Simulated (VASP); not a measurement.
# Fe in VASP: single point with PBE

Aim: the single point of Fe with PBE.

Program: VASP 6.6.1. These are calculated values, not measurements. Logs are shortened: lines on timing, memory, paths and dates and some standing lists are left out, and cuts for length are marked.

### Step 1. The slab as given

The cell holds a slab with vacuum, 1 atom: a = 2.864 Å, b = 2.864 Å, c = 14.000 Å, α = 90.00°, β = 90.00°, γ = 90.00°.

The cell was built by a generator and needn't be a form met in nature.

### Step 2. Single point, PBE, collinear spin, typed start

Contents of INCAR:

```
PREC     = Accurate       # precision mode
ENCUT    = 520            # plane-wave cutoff, eV
EDIFF    = 1E-6           # SCF threshold, eV
ISMEAR   = -1             # smearing method
SIGMA    = 0.05           # smearing width, eV
LREAL    = F              # projectors in reciprocal space
LASPH    = T              # aspherical terms in the spheres
NELM     = 150            # most SCF steps
ALGO     = Normal         # electronic algorithm
ISIF     = 2              # what is computed and relaxed
LWAVE    = F              # write WAVECAR
LCHARG   = F              # write CHGCAR
ISPIN    = 2              # spin polarisation
MAGMOM   = 2.8            # initial moments
LORBIT   = 11             # projections on sites
LMAXMIX  = 4              # l up to which the mixer works
GGA      = PE             # functional
NBANDS   = 14             # bands
```

Contents of KPOINTS:

```
Automatic mesh
0
Gamma
  10 10 1
```

Contents of POSCAR:

```
Fe
1.0
    2.8640172000      0.0000000000      0.0000000000
    0.0000000000      2.8640172000      0.0000000000
    0.0000000000      0.0000000000     14.0000000000
Fe
1
Direct
    0.0000000000      0.0000000000      0.5000000000
```

Potentials or basis: VASP PAW PBE potentials, release 64 (Fe).

Started as:

```sh
> cat potpaw_PBE.64/Fe/POTCAR > POTCAR
> mpirun -np 1 vasp_std > vasp.out
```

OUTCAR:

```text
PREC = Accurate
   ENCUT = 520
   EDIFF = 1E-6
   ISMEAR = -1
   LREAL = F
   LASPH = T
   NELM = 150
   ISIF = 2
   ISPIN = 2
   LORBIT = 11
   GGA = PE

 ion  position               nearest neighbor table
   1  0.000  0.000  0.500-

  LATTYP: Found a simple tetragonal cell.
 ALAT       =     2.8640172000
 C/A-ratio  =     4.8882387997

  Lattice vectors:

 A1 = (   2.8640172000,   0.0000000000,   0.0000000000)
 A2 = (   0.0000000000,   2.8640172000,   0.0000000000)
 A3 = (   0.0000000000,   0.0000000000,  14.0000000000)

Analysis of symmetry for initial positions (statically):
=====================================================================
 Subroutine PRICEL returns:
 Original cell was already a primitive cell.

 Routine SETGRP: Setting up the symmetry group for a
 simple tetragonal supercell.

 Subroutine GETGRP returns: Found 16 space group operations
 (whereof 16 operations were pure point group operations)
 out of a pool of 16 trial point group operations.

The static configuration has the point symmetry D_4h.

Analysis of symmetry for dynamics (positions and initial velocities):
=====================================================================
 Subroutine PRICEL returns:
 Original cell was already a primitive cell.

 Routine SETGRP: Setting up the symmetry group for a
 simple tetragonal supercell.

 Subroutine GETGRP returns: Found 16 space group operations
 (whereof 16 operations were pure point group operations)
 out of a pool of 16 trial point group operations.

The dynamic configuration has the point symmetry D_4h.

Analysis of structural, dynamic, and magnetic symmetry:
=====================================================================
 Subroutine PRICEL returns:
 Original cell was already a primitive cell.

 Routine SETGRP: Setting up the symmetry group for a
 simple tetragonal supercell.

 Subroutine GETGRP returns: Found 16 space group operations
 (whereof 16 operations were pure point group operations)
 out of a pool of 16 trial point group operations.

The overall configuration has the point symmetry D_4h.

 Subroutine INISYM returns: Found 16 space group operations
 (whereof 16 operations are pure point group operations),
 and found     1 'primitive' translations

----------------------------------------------------------------------------------------

                                     Primitive cell

  volume of cell :     114.8363

  direct lattice vectors                    reciprocal lattice vectors
     2.864017200  0.000000000  0.000000000     0.349159914  0.000000000  0.000000000
     0.000000000  2.864017200  0.000000000     0.000000000  0.349159914  0.000000000
     0.000000000  0.000000000 14.000000000     0.000000000  0.000000000  0.071428571

  length of vectors
     2.864017200  2.864017200 14.000000000     0.349159914  0.349159914  0.071428571

  position of ions in fractional coordinates (direct lattice)
     0.000000000  0.000000000  0.500000000

  ion indices of the primitive-cell ions
   primitive index   ion index
                 1           1

----------------------------------------------------------------------------------------

 KPOINTS: Automatic mesh

Automatic generation of k-mesh.
 Grid dimensions read from file:
 generate k-points for:   10   10    1

 Generating k-lattice:

  Cartesian coordinates                     Fractional coordinates (reciprocal lattice)
     0.034915991  0.000000000  0.000000000     0.100000000  0.000000000  0.000000000
     0.000000000  0.034915991  0.000000000     0.000000000  0.100000000  0.000000000
     0.000000000  0.000000000  0.071428571     0.000000000  0.000000000  1.000000000

  Length of vectors
     0.034915991  0.034915991  0.071428571

  Shift w.r.t. Gamma in fractional coordinates (k-lattice)
     0.000000000  0.000000000  0.000000000

 Subroutine IBZKPT returns following result:
 ===========================================

 Found     21 irreducible k-points:

 Following reciprocal coordinates:
            Coordinates               Weight
  0.000000  0.000000  0.000000      1.000000
  0.100000  0.000000  0.000000      4.000000
  0.200000  0.000000  0.000000      4.000000
  0.300000  0.000000  0.000000      4.000000
  0.400000  0.000000  0.000000      4.000000
  0.500000  0.000000  0.000000      2.000000
[... 13 lines left out ...]
  0.500000  0.400000  0.000000      4.000000
  0.500000  0.500000  0.000000      1.000000
   k-points           NKPTS =     21   k-points in BZ     NKDIM =     21   number of bands    NBANDS=     14
   number of dos      NEDOS =    301   number of ions     NIONS =      1
   total plane-waves  NPLWV =  62208
   dimension x,y,z NGX =    24 NGY =   24 NGZ =  108
   dimension x,y,z NGXF=    48 NGYF=   48 NGZF=  216
   ions per type =               1
   NGX,Y,Z   is equivalent  to a cutoff of  13.93, 13.93, 12.82 a.u.
   NGXF,Y,Z  is equivalent  to a cutoff of  27.86, 27.86, 25.65 a.u.
 SYSTEM =  unknown system
   PREC   = accura    normal or accurate (medium, high low for compatibility)
   ISTART =      0    job   : 0-new  1-cont  2-samecut
   ICHARG =      2    charge: 1-file 2-atom 10-const
   ISPIN  =      2    spin polarized calculation?
   LNONCOLLINEAR =      F non collinear calculations
   LSORBIT =      F    spin-orbit coupling
   LASPH  =      T    aspherical Exc in radial PAW
   ENCUT  =  520.0 eV  38.22 Ry    6.18 a.u.   5.33  5.33 26.03*2*pi/ulx,y,z
   NELM   =    150;   NELMIN=  2; NELMDL= -5     # of ELM steps
   EDIFF  = 0.1E-05   stopping-criterion for ELM
   LREAL  =      F    real-space projection
   EDIFFG = 0.1E-04   stopping-criterion for IOM
   NSW    =      0    number of steps for IOM
   IBRION =     -1    ionic relax: 0-MD 1-quasi-New 2-CG
   NFREE  =      0    steps in history (QN), initial steepest desc. (CG)
   ISIF   =      2    stress and relaxation
   ISYM   =      2    0-nonsym 1-usesym 2-fastsym
   POTIM  = 0.5000    time-step for ionic-motion
   TEBEG  =    0.0;   TEEND  =   0.0 temperature during run
   PSTRESS=    0.0 pullay stress
   NELECT =       8.0000    total number of electrons
   NUPDOWN=      -1.0000    fix difference up-down
   EMIN   =  10.00;   EMAX   =-10.00  energy-range for DOS
   EFERMI =   0.00;   METHOD = LEGACY
   ISMEAR =    -1;   SIGMA  =   0.05  broadening in eV -4-tet -1-fermi 0-gaus
   EFERMI_NEDOS =   21; number of points for ismear=-14 and -15
   IALGO  =     38    algorithm
   IMIX   =      4    mixing-type and parameters
     AMIX     =   0.40;   BMIX     =  1.00
     AMIX_MAG =   1.60;   BMIX_MAG =  1.00
  volume/ion in A,a.u.               =     114.84       774.95
  Fermi-wavevector in a.u.,A,eV,Ry     =   0.673615  1.272948  6.173741  0.453757
  Thomas-Fermi vector in A             =   1.750087
   LORBIT       =     11    0 simple, 1 ext, 2 COOP (PROOUT), +10 PAW based schemes
   GGA     = PE    functional components
   LHFCALC =     F    Hartree Fock is set to
   AEXX    =    0.0000 exact exchange contribution
   IVDW    =     0    specifies the selected vdW correction
   LEPSILON=     F    determine dielectric tensor
   LRPA    =     F    only Hartree local field effects (RPA)
 spin polarized calculation
  energy-cutoff  :      520.00
  volume of cell :      114.84
 maximum number of plane-waves:      3126
 NGX is ok and might be reduce to    24
   NGX = 11   NGY = 11   NGZ = 53

 number of electron       7.9999997 magnetization       3.2776088

 Free energy of the ion-electron system (eV)
  ---------------------------------------------------
  ext. energy  EPLUGINS =         0.00000000
  ---------------------------------------------------
  free energy    TOTEN  =        -5.54987162 eV

  energy without entropy =       -5.52816471  energy(sigma->0) =       -5.53901816

 E-fermi :  -2.8115     XC(G=0):  -2.8476

 val. band max:       -2.8292437650   @ k =   0.3000   0.2000   0.0000
 cond. band min:      -2.8060609866   @ k =   0.2000   0.0000   0.0000
 fundamental gap:      0.0231827784
 Fermi energy:        -2.8115193229

 spin component 1

 k-point     1 :       0.0000    0.0000    0.0000
  band No.  band energies     occupation
      1      -7.3116      1.00000
      2      -5.8782      1.00000
      3      -5.8711      1.00000
      4      -5.0136      1.00000
      5      -5.0136      1.00000
      6      -4.7110      1.00000
      7      -2.2645      0.00002
      8       0.7120      0.00000
      9       1.8782      0.00000
     10       2.2558      0.00000
     11       5.3704      0.00000
     12       5.8964      0.00000
     13      10.6271      0.00000
     14      10.9674      0.00000

 k-point     2 :       0.1000    0.0000    0.0000
  band No.  band energies     occupation
      1      -7.1285      1.00000
      2      -5.8326      1.00000
      3      -5.8162      1.00000
      4      -5.1214      1.00000
      5      -5.0075      1.00000
      6      -4.7560      1.00000
      7      -2.0175      0.00000
      8       0.8907      0.00000
      9       2.0680      0.00000
     10       2.4318      0.00000
     11       5.5596      0.00000
     12       6.0634      0.00000
     13       8.7876      0.00000
     14      10.8123      0.00000
[... 291 lines left out ...]
  band No.  band energies     occupation
      1      -6.1130      1.00000
      2      -5.6314      1.00000
      3      -5.5746      1.00000
      4      -5.5542      1.00000
      5      -4.1601      1.00000
      6       0.7409      0.00000
      7       1.0057      0.00000
      8       4.8311      0.00000
      9       4.9697      0.00000
     10       6.4413      0.00000
     11       6.5269      0.00000
     12       8.2043      0.00000
     13       8.2119      0.00000
     14       8.9437      0.00000

 k-point    21 :       0.5000    0.5000    0.0000
  band No.  band energies     occupation
      1      -6.1845      1.00000
      2      -5.6099      1.00000
      3      -5.6099      1.00000
      4      -5.5530      1.00000
      5      -4.0008      1.00000
      6       1.6029      0.00000
      7       1.6029      0.00000
      8       3.6415      0.00000
      9       5.5966      0.00000
     10       5.6923      0.00000
     11       7.9972      0.00000
     12       8.0881      0.00000
     13       8.0881      0.00000
     14       9.6817      0.00000
 Fermi energy:        -2.8115193229

 spin component 2

 k-point     1 :       0.0000    0.0000    0.0000
  band No.  band energies     occupation
      1      -6.6741      1.00000
      2      -3.6057      1.00000
      3      -2.5958      0.01320
      4      -2.0865      0.00000
      5      -2.0865      0.00000
      6      -1.9129      0.00000
      7      -1.1926      0.00000
      8       0.8947      0.00000
      9       1.9573      0.00000
     10       2.5671      0.00000
     11       5.5441      0.00000
     12       6.1728      0.00000
     13      10.7970      0.00000
     14      11.3887      0.00000

 k-point     2 :       0.1000    0.0000    0.0000
  band No.  band energies     occupation
      1      -6.4749      1.00000
      2      -3.5446      1.00000
      3      -2.5440      0.00473
      4      -2.4471      0.00068
      5      -2.0780      0.00000
      6      -1.4361      0.00000
      7      -1.2569      0.00000
      8       1.0673      0.00000
      9       2.1551      0.00000
     10       2.7363      0.00000
     11       5.7388      0.00000
     12       6.3355      0.00000
     13       9.4991      0.00000
     14      10.9878      0.00000
[... 292 lines left out ...]
      1      -3.4538      1.00000
      2      -2.9724      0.96150
      3      -2.8602      0.72581
      4      -1.7865      0.00000
      5      -1.5224      0.00000
      6       1.5067      0.00000
      7       1.5107      0.00000
      8       5.8120      0.00000
      9       6.2652      0.00000
     10       6.6065      0.00000
     11       6.9421      0.00000
     12       8.3076      0.00000
     13       8.3734      0.00000
     14       9.3566      0.00000

 k-point    21 :       0.5000    0.5000    0.0000
  band No.  band energies     occupation
      1      -3.5242      1.00000
      2      -2.9328      0.91870
      3      -2.9327      0.91863
      4      -1.7543      0.00000
      5      -1.2358      0.00000
      6       2.0022      0.00000
      7       2.0022      0.00000
      8       5.2064      0.00000
      9       6.2292      0.00000
     10       6.9263      0.00000
     11       7.7814      0.00000
     12       8.3996      0.00000
     13       8.3996      0.00000
     14       9.7556      0.00000

------------------------ aborting loop because EDIFF is reached ----------------------------------------

  FORCE on cell =-STRESS in cart. coord.  units (eV):
  Direction    XX          YY          ZZ          XY          YZ          ZX
  --------------------------------------------------------------------------------------
  -------------------------------------------------------------------------------------
  Total       -3.1794534     -3.1794534      0.0000845      0.0000000      0.0000000     -0.0000000
  in kB      -44.3592069    -44.3592069      0.0011789      0.0000000      0.0000000     -0.0000000
  external PRESSURE =     -29.5724116 kB  Pullay stress =       0.0000000 kB

 VOLUME and BASIS-vectors are now :
 -----------------------------------------------------------------------------
  energy-cutoff  :      520.00
  volume of cell :      114.84
      direct lattice vectors                 reciprocal lattice vectors
     2.864017200  0.000000000  0.000000000     0.349159914  0.000000000  0.000000000
     0.000000000  2.864017200  0.000000000     0.000000000  0.349159914  0.000000000
     0.000000000  0.000000000 14.000000000     0.000000000  0.000000000  0.071428571

 POSITION                                       TOTAL-FORCE (eV/Angst)
 -----------------------------------------------------------------------------------
      0.00000      0.00000      7.00000         0.000000      0.000000      0.000000
 -----------------------------------------------------------------------------------
    total drift:                               -0.000000     -0.000000      0.000000

  FREE ENERGIE OF THE ION-ELECTRON SYSTEM (eV)
  ---------------------------------------------------
  free  energy   TOTEN  =        -5.5498716168 eV

  energy  without entropy=       -5.5281647090  energy(sigma->0) =       -5.53901816

 total charge

# of ion       s       p       d       tot
------------------------------------------
    1        0.402   0.125   6.049   6.576

 magnetization (x)

# of ion       s       p       d       tot
------------------------------------------
    1        0.033   0.004   3.146   3.183
```

It took 86 s on 1 thread of AMD EPYC 7R13 (Zen 3), shared host; peak memory 0.26 GiB.

What came out:

| Item | Value |
| --- | --- |
| Free energy | -5.5499 eV |
| Band gap on the k mesh | none (metal or under the smearing width) |
| Net moment | 3.28 μB per cell |
| Site moments | Fe +3.18 μB |
| Valence electrons inside the program's atomic spheres | Fe 6.58 |

Levels at points of the mesh, in eV from the Fermi level:
Spin up:
| k point | band 2 | band 3 | band 4 | band 5 | band 6 | band 7 | band 8 | band 9 | band 10 | band 11 |
| --- | --- | --- | --- | --- | --- | --- | --- | --- | --- | --- |
| (0.00, 0.00, 0.00) | -3.07 | -3.06 | -2.20 | -2.20 | -1.90 | 0.55 | 3.52 | 4.69 | 5.07 | 8.18 |
| (0.50, 0.00, 0.00) | -3.02 | -2.58 | -2.35 | -2.14 | 0.68 | 1.60 | 4.53 | 6.72 | 8.00 | 8.10 |
| (0.50, 0.50, 0.00) | -2.80 | -2.80 | -2.74 | -1.19 | 4.41 | 4.41 | 6.45 | 8.41 | 8.50 | 10.81 |
Spin down:
```
           k point  band 1  band 2  band 3  band 4  band 5  band 6  band 7
(0.00, 0.00, 0.00)   -3.86   -0.79    0.22    0.73    0.73    0.90    1.62
(0.50, 0.00, 0.00)   -1.06   -0.53    0.77    0.81    0.84    1.00    3.27
(0.50, 0.50, 0.00)   -0.71   -0.12   -0.12    1.06    1.58    4.81    4.81
```
